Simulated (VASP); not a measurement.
SiGe, 2 atoms in the cell. Symmetry: I-4m2, No. 119, tetragonal system. Conventional cell: a = 3.921 Å, b = 3.921 Å, c = 5.401 Å, α = 90.00°, β = 90.00°, γ = 90.00°. Ge (site symmetry -4m2) has 4 Si at 2.38 Å as nearest neighbours. Around Si (site symmetry -4m2) lie 4 Ge at 2.38 Å. The cell was built by a generator and needn't be a form met in nature. The cell isn't the ideal one: uniaxial_z strain -2.6%.

| Quantity | Value |
| --- | --- |
| Program | VASP 6.6.1 |
| Task | single point |
| Functional | PBE |
| Potentials or basis | VASP PAW PBE potentials, release 64 (Ge_d, Si) |
| Cutoff | 520 eV |
| k mesh | 8 × 8 × 8 |
| Occupations | fermi-dirac, width 0.02 eV |
| Spin | no spin polarisation |
| Dipole correction | no |
| Further INCAR settings | ALGO = Fast; EDIFF = 1e-06; NBANDS = 16 |

Potentials or basis: VASP PAW PBE potentials, release 64 (Ge_d, Si).

Command:

```console
$ cat potpaw_PBE.64/Ge_d/POTCAR potpaw_PBE.64/Si/POTCAR > POTCAR
$ mpirun -np 1 vasp_std > vasp.out
```

Hardware: 1 thread of Intel(R) Xeon(R) Platinum 8488C (Sapphire Rapids) (shared host).

**Question.** Estimate the wall time of this run.

**Answer.** Run time: 35 s on 1 thread of Intel(R) Xeon(R) Platinum 8488C (Sapphire Rapids) (shared host), peak memory 0.17 GiB. Counts: scf iterations 13, k points 59.
